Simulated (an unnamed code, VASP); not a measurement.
**RbTaCl3 in two plane-wave programs**

Aim: how closely do two programs agree when they are given the same cell, functional and k mesh? The cell is generated by rule, not measured, and may not be a known phase. The cell is taken from a series of runs on this material, whose earlier steps may have relaxed, scaled, displaced or heated it; both programs get it as it stands.

Calculated with the unnamed code; plane waves, with VASP 6.6.1 beside it; PBEsol.

The structure was built from a prototype and need not be the compound's stable phase.

## 1. Set-up

The structure is cubic, space group Pm-3m (No. 221). Conventional cell: a = 5.366 Å, b = 5.366 Å, c = 5.366 Å, α = 90.00°, β = 90.00°, γ = 90.00°. Nearest to Rb lie 12 Cl at 3.79 Å. Nearest to Ta lie 6 Cl at 2.68 Å. Nearest to Cl lie 2 Ta at 2.68 Å and 4 Rb at 3.79 Å. Farther neighbours and most contacts between anions are not listed.

## 2. The unnamed code: relaxation of cell and atoms, PBEsol

The unnamed code runs on its default PAW (the set named soft_2) files.

The relaxed volume is the usual yardstick between codes: in a stiff, nearly cubic crystal its relative difference is about their pressure difference at one cell divided by the bulk modulus.

Input file input.yaml:

```yaml
crystal:
  lattice:
    - [5.3658, 0.0, 0.0]
    - [0.0, 5.3658, 0.0]
    - [0.0, 0.0, 5.3658]
  atoms:
    - { symbol: Rb, position: [0.0, 0.0, 0.0] }
    - { symbol: Ta, position: [0.5, 0.5, 0.5] }
    - { symbol: Cl, position: [0.5, 0.5, 0.0] }
    - { symbol: Cl, position: [0.5, 0.0, 0.5] }
    - { symbol: Cl, position: [0.0, 0.5, 0.5] }
kpoints:
  mp_grid: { grid: [4, 4, 4] }
hamiltonian:
  xc: pbesol
scf:
  occupations: { method: fermi_dirac, width: 0.02 }
relax:
  f_tol: 0.01
  max_steps: 80
  cell: {}
```

Started as:

```bash
$ dft run input.yaml --threads 4 --pin off --max-ram 9216MiB --backend cpu --events-out ev --progress --plain --runs-dir out
```

Numbers of over 12 decimals in the logs are rounded to 6 here.

Output:

```text
Engine: dft, aarch64-unknown-linux-gnu
Pseudopotentials: kind: paw
Pseudopotential: Rb, paw, valence charge 9, recommended cutoff 420 eV (normal), Rb.paw
Pseudopotential: Ta, paw, valence charge 13, recommended cutoff 420 eV (normal), Ta.paw
Pseudopotential: Cl, paw, valence charge 7, recommended cutoff 420 eV (normal), Cl.paw
Functional definition: PBEsol
  exchange = pbesol_x
  correlation = pbesol_c
Crystal: 5 atoms, lattice volume = 154.491 Å³
Basis set: ecut = 420 eV, 2969 PW (Γ), exchange–correlation on 72×72×72 points (8 copies of the dense FFT grid, shifted against one another)
Bands: 27, of which v1, the nominal top of the filled ones, is band 22 counted from 1 (21 counted from 0)
Symmetry: 48 space group operations
Space group: Pm-3m (ITA 221), of the structure as read, at distance tolerance 5.4e-5 Å
k-points: 10 of 64
Non-local potential: Rb, projectors of the file, l = 0: 3, l = 1: 2, l = 2: 2
Non-local potential: Ta, projectors of the file, l = 0: 3, l = 1: 2, l = 2: 2, l = 3: 1
Non-local potential: Cl, projectors of the file, l = 0: 2, l = 1: 2, l = 2: 2
PAW form: soft (Blöchl's): semilocal exchange-correlation on the pseudo side does not see the compensation charge
PAW frozen core: Rb, regenerated for the run's functional, and the local potential with it (the file was generated under x = pbe(κ = 0.804, μ = 0.219515), c = pbe(β = 0.066725))
PAW frozen core: Ta, regenerated for the run's functional, and the local potential with it (the file was generated under x = pbe(κ = 0.804, μ = 0.219515), c = pbe(β = 0.066725))
PAW frozen core: Cl, regenerated for the run's functional, and the local potential with it (the file was generated under x = pbe(κ = 0.804, μ = 0.219515), c = pbe(β = 0.066725))
PAW one-centre angular grid: Rb, 110 points (default); XC on 64 Gauss nodes
PAW one-centre angular grid: Ta, 590 points (default); XC on 64 Gauss nodes
PAW one-centre angular grid: Cl, 110 points (default); XC on 64 Gauss nodes
Initial density: superposition of atomic densities (neutral atoms: chi_scale 0, normalization atom), corrected by the library's trained network
Initial wavefunctions: pseudopotential atomic-orbital guess
Functional: x = pbesol(κ = 0.804, μ = 0.123457), c = pbesol(β = 0.046)
SCF iter   1: F=—  HF=-16209.496029 eV  |F-HF|=—  |Δ(HF+E_count)|=         —  Δρ=6.72e-3  dr2=1.14e-1  ethr=1.77e-3  ⟨swp⟩=7.4  Hψ=1320  notcnv=0
preconditioner: auto → LDOS  [metal: Δε(μ)=0.024 eV  Ē_g=9.872 eV  σ=0.020 eV  W_gap=0.28  n_scr=26 (ndim 8)  ℏωp=17.2 eV  f_vac=0.062  D(μ)=12.72/eV (n_scr^D=146)  β→1.0]
SCF iter   2: F=—  HF=-16209.473837 eV  |F-HF|=—  |Δ(HF+E_count)|=   2.22e-2  Δρ=3.69e-3  dr2=3.35e-2  ethr=2.66e-4  ⟨swp⟩=2.2  Hψ=500  notcnv=0  defer=4
SCF iter   3: F=—  HF=-16209.473297 eV  |F-HF|=—  |Δ(HF+E_count)|=   5.40e-4  Δρ=2.52e-3  dr2=2.33e-2  ethr=7.80e-5  ⟨swp⟩=2.4  Hψ=425  notcnv=0  defer=4
SCF iter   4: F=—  HF=-16209.469677 eV  |F-HF|=—  |Δ(HF+E_count)|=   3.62e-3  Δρ=1.28e-3  dr2=6.81e-3  ethr=5.42e-5  ⟨swp⟩=2.3  Hψ=391  notcnv=0  defer=4
SCF iter   5: F=—  HF=-16209.468115 eV  |F-HF|=—  |Δ(HF+E_count)|=   1.56e-3  Δρ=2.31e-4  dr2=1.98e-4  ethr=1.58e-5  ⟨swp⟩=2.5  Hψ=390  notcnv=0  defer=4
SCF iter   6: F=—  HF=-16209.468174 eV  |F-HF|=—  |Δ(HF+E_count)|=   5.95e-5  Δρ=1.17e-4  dr2=2.52e-5  ethr=4.61e-7  ⟨swp⟩=2.3  Hψ=454  notcnv=0  defer=4
SCF iter   7: F=—  HF=-16209.468123 eV  |F-HF|=—  |Δ(HF+E_count)|=   5.08e-5  Δρ=1.01e-5  dr2=1.82e-7  ethr=5.85e-8  ⟨swp⟩=2.0  Hψ=458  notcnv=0  defer=4
SCF iter   8: F=-16209.468124 eV  HF=-16209.468124 eV  |F-HF|=4.62e-9  |Δ(HF+E_count)|=   2.81e-7  Δρ=2.82e-6  dr2=1.48e-8  ethr=2.33e-10  ⟨swp⟩=4.9  Hψ=922  notcnv=0
SCF 1 converged in 8 iterations: F = -16209.468124 eV  dr2 = 1.48e-8
  greatest PAW one-centre occupation: 1.000 electrons in one spin orbital (limit 2), on the Ta atom at site 1 (counted from 0), in its partial waves of l = 0
relax step   1: F+E_penalty+E_count = -16209.46812374 eV  Δ(F+E_penalty+E_count) = +0.000e0 eV  max|allowed force component| = 1.094e-29 eV/Å  Δτ_max = 0.0000 Å  P = -8.012 GPa  Ω = 154.491 Å³  (8 SCF iters, dr2 threshold 1.00e-7 eV, accepted)
[...]
relax step   3: F+E_penalty+E_count = -16210.76596051 eV  Δ(F+E_penalty+E_count) = -3.200e-1 eV  max|allowed force component| = 1.118e-29 eV/Å  Δτ_max = 0.0000 Å  P = +1.706 GPa  Ω = 113.565 Å³  energy of the carried Pulay correction = +1.686e-3 eV  (7 SCF iters, dr2 threshold 5.00e-7 eV, accepted)
[...]
relax step   4: F+E_penalty+E_count = -16210.78144423 eV  Δ(F+E_penalty+E_count) = -1.548e-2 eV  max|allowed force component| = 5.404e-30 eV/Å  Δτ_max = 0.0000 Å  P = -0.122 GPa  Ω = 116.833 Å³  energy of the carried Pulay correction = +1.533e-3 eV  (6 SCF iters, dr2 threshold 5.00e-7 eV, accepted)
[...]
relax step   5: F+E_penalty+E_count = -16210.78154358 eV  Δ(F+E_penalty+E_count) = -9.935e-5 eV  max|allowed force component| = 6.101e-30 eV/Å  Δτ_max = 0.0000 Å  P = -0.006 GPa  Ω = 116.610 Å³  energy of the carried Pulay correction = +1.543e-3 eV  (6 SCF iters, dr2 threshold 3.69e-8 eV, accepted)
[...]
relax step   6: F+E_penalty+E_count = -16210.78055539 eV  Δ(F+E_penalty+E_count) = +9.882e-4 eV  max|allowed force component| = 1.214e-29 eV/Å  Δτ_max = 0.0000 Å  P = -0.008 GPa  Ω = 116.610 Å³  stress off target by 7.88e-3 GPa  SCF on the basis re-selected at this cell (its energy is not comparable with the rows above)  (7 SCF iters)
basis re-selected at this cell: Δ(F+E_penalty+E_count) = +9.882e-4 eV, ΔP = -0.002 GPa vs the last step (what re-selecting the basis moved, of the pressure what is left beyond the Pulay correction that the steps carried, after the strain that the cell walked since its last selection, with what the two solves' SCF thresholds leave and, on support functions, any second-order correction that the steps lacked; it is no m [...]
SCF converged after 7 iterations
Free energy (F): -16210.780555 eV
Harris-Foulkes:  -16210.780555 eV  (|F-HF|=5.46e-12)
Internal energy: -16210.768559 eV  (E = F + TS)
E sigma→0 (E₀):  -16210.774557 eV
Entropy (-TS):   -0.011996 eV (-2.399 meV/atom)
Fermi energy:    9.448722 eV
--- Per-component energies (eV) ---
  E_band       = -302.283176
  E_kinetic    = 1049.656512
  E_local      = -2253.289355  (includes V_loc(G=0)·N_el)
  E_nonlocal   = 278.954780
  E_hartree    = 737.425097
  E_xc         = -665.228717
  E_vxc        = -705.863393  (∫ρ·V_xc dr)
  E_paw        = -12768.247962  (= ΣΔE_a)
  E_vpaw       = -146.592222  (= ΣTr[D̂ρ^β])
  E_aug_tail   = 0.000424  (compensation charges beyond the density's cutoff)
  E_ewald      = -2590.611952
  E_core_change = 0.572614  (= ΣΔE_core)
  E_smearing   = -0.011996  (= −TS)
  E_closure    = -0.000000  (closes the sum)
  Σ components = -16210.780555   (vs F -16210.780555, Δ=0.00e0)
--- Forces (eV/Å), atoms counted from 1 ---
  atom   1  Rb    -0.00000000    -0.00000000     0.00000000
  atom   2  Ta    -0.00000000     0.00000000    -0.00000000
  atom   3  Cl    -0.00000000     0.00000000    -0.00000000
  atom   4  Cl     0.00000000    -0.00000000     0.00000000
  atom   5  Cl    -0.00000000    -0.00000000     0.00000000
  max |Σ_I F_I| component: 1.72e-29 eV/Å
--- Stress (GPa, compression-positive) ---
       -0.007878      -0.000000      -0.000000
       -0.000000      -0.007878       0.000000
       -0.000000       0.000000      -0.007878
  P = ⅓ Tr σ = -0.0079 GPa (-0.079 kbar)
--- Relaxed structure (5 steps of the walk, 5 accepted, 1 SCFs on fresh bases) ---
  F+E_penalty+E_count = -16210.78055539 eV   max|allowed force component| = 1.214e-29 eV/Å   (the final SCF, on the basis selected at the relaxed cell)
  cell:  # Å, volume = 116.6101 Å³
    - [4.885534, 0, 0]
    - [0, 4.885534, 0]
    - [0, 0, 4.885534]
  atoms:
    - { symbol: Rb, position: [0, 0, 0] }
    - { symbol: Ta, position: [0.5, 0.5, 0.5] }
    - { symbol: Cl, position: [0.5, 0.5, 0] }
    - { symbol: Cl, position: [0.5, 0, 0.5] }
    - { symbol: Cl, position: [0, 0.5, 0.5] }
```

Wall time 4.7 s (4 threads of Arm Neoverse V2, shared host); peak memory 0.44 GiB.

## 3. VASP: relaxation of cell and atoms, PBEsol

The same cell, functional, mesh and smearing now go to VASP, with its own data sets.

Lines of VASP's logs that name or quote its potential files are left out.

Input file INCAR:

```
PREC = Accurate
ENCUT = 600
EDIFF = 1E-6
ISMEAR = -1
SIGMA = 0.02
LREAL = False
LASPH = True
NELM = 100
ALGO = Normal
ISIF = 3
LWAVE = False
LCHARG = False
GGA = PS
IBRION = 2
NSW = 100
EDIFFG = -0.01
```

Input file POSCAR:

```
RbTaCl3
1.0
    5.3658000000      0.0000000000      0.0000000000
    0.0000000000      5.3658000000      0.0000000000
    0.0000000000      0.0000000000      5.3658000000
Rb Ta Cl
1 1 3
Direct
    0.0000000000      0.0000000000      0.0000000000
    0.5000000000      0.5000000000      0.5000000000
    0.5000000000      0.5000000000      0.0000000000
    0.5000000000      0.0000000000      0.5000000000
    0.0000000000      0.5000000000      0.5000000000
```

Input file KPOINTS:

```
regular mesh
0
Gamma
  4 4 4
```

Potentials, in the order of the species: Rb_sv, Ta_pv and Cl (PBE family, release 64).

Started as:

```bash
$ mpirun -np 1 vasp_std > vasp.out
```

Output:

```text
[banner, memory and clock lines left out]
POSCAR found type information on POSCAR RbTaCl
 POSCAR found :  3 types and       5 ions
|                                                                             |
|                                                                             |
|     You enforced a specific xc type in the INCAR file but a different       |
|     [... a line on the potential file left out ...]
|     I HOPE YOU KNOW WHAT YOU ARE DOING!                                     |
|                                                                             |

 LDA part: xc-table for (Slater+PW92), standard interpolation
 POSCAR, INCAR and KPOINTS ok, starting setup
 FFT: planning ... GRIDC
 FFT: planning ... GRID_SOFT
 FFT: planning ... GRID
 WAVECAR not read
 entering main loop
N       E                     dE             d eps       ncg     rms          rms(c)
DAV:   1     0.335833651929E+03    0.33583E+03   -0.20952E+04   480   0.168E+03
DAV:   2     0.787280988985E+00   -0.33505E+03   -0.33258E+03   656   0.326E+02
DAV:   3    -0.232319918633E+02   -0.24019E+02   -0.23817E+02   608   0.870E+01
DAV:   4    -0.240270564789E+02   -0.79506E+00   -0.79207E+00   776   0.145E+01
DAV:   5    -0.240484002005E+02   -0.21344E-01   -0.21335E-01   664   0.180E+00    0.106E+01
DAV:   6    -0.231017078485E+02    0.94669E+00   -0.45879E+00   616   0.861E+00    0.410E+00
DAV:   7    -0.230995620529E+02    0.21458E-02   -0.93270E-02   600   0.170E+00    0.223E+00
DAV:   8    -0.230995705127E+02   -0.84598E-05   -0.25976E-02   656   0.105E+00    0.291E-01
DAV:   9    -0.230998226591E+02   -0.25215E-03   -0.27475E-03   672   0.258E-01    0.139E-01
DAV:  10    -0.231001385752E+02   -0.31592E-03   -0.12268E-03   624   0.177E-01    0.492E-02
DAV:  11    -0.231002131950E+02   -0.74620E-04   -0.17067E-04   656   0.794E-02    0.127E-02
DAV:  12    -0.231002185488E+02   -0.53539E-05   -0.79863E-06   640   0.157E-02    0.651E-03
DAV:  13    -0.231002195154E+02   -0.96652E-06   -0.95072E-07   440   0.590E-03
   1 F= -.23100220E+02 E0= -.23091651E+02  d E =-.231002E+02
[...]
2 F= -.24331229E+02 E0= -.24325228E+02  d E =-.123101E+01
[...]
3 F= -.24377811E+02 E0= -.24371804E+02  d E =-.127759E+01
       N       E                     dE             d eps       ncg     rms          rms(c)
DAV:   1    -0.243860867587E+02   -0.82752E-02   -0.20082E-01   544   0.322E+00    0.624E-01
DAV:   2    -0.243796642254E+02    0.64225E-02   -0.13536E-02   536   0.718E-01    0.224E-01
DAV:   3    -0.243783014749E+02    0.13628E-02   -0.54319E-03   664   0.406E-01    0.934E-02
DAV:   4    -0.243783242008E+02   -0.22726E-04   -0.10482E-04   688   0.623E-02    0.288E-02
DAV:   5    -0.243783315004E+02   -0.72996E-05   -0.27161E-05   800   0.301E-02    0.102E-02
DAV:   6    -0.243783340388E+02   -0.25384E-05   -0.17782E-06   576   0.885E-03    0.233E-03
DAV:   7    -0.243783341671E+02   -0.12829E-06   -0.12604E-07   376   0.237E-03
   4 F= -.24378334E+02 E0= -.24372324E+02  d E =-.127811E+01
[... lines that VASP prints between these steps are left out, but for these:]
 ZBRENT: extrapolating
 reached required accuracy - stopping structural energy minimisation
```

(Continued in part 2 of 2.)

[Lines on the potential files, build, host, timing and source positions are cut from VASP's logs without a mark.]

[Logs are printed without paths, hosts, clocks, repeated set-up lines and the standing remarks that a program may print on its own settings, such as how far it seeks lower states.]

[Hosts, paths, dates, database ids (printed as entryN), source tags and the programs' standing remarks are cut or masked in the printed files.]

[VASP runs that did not converge can be left out without a line of their own.]
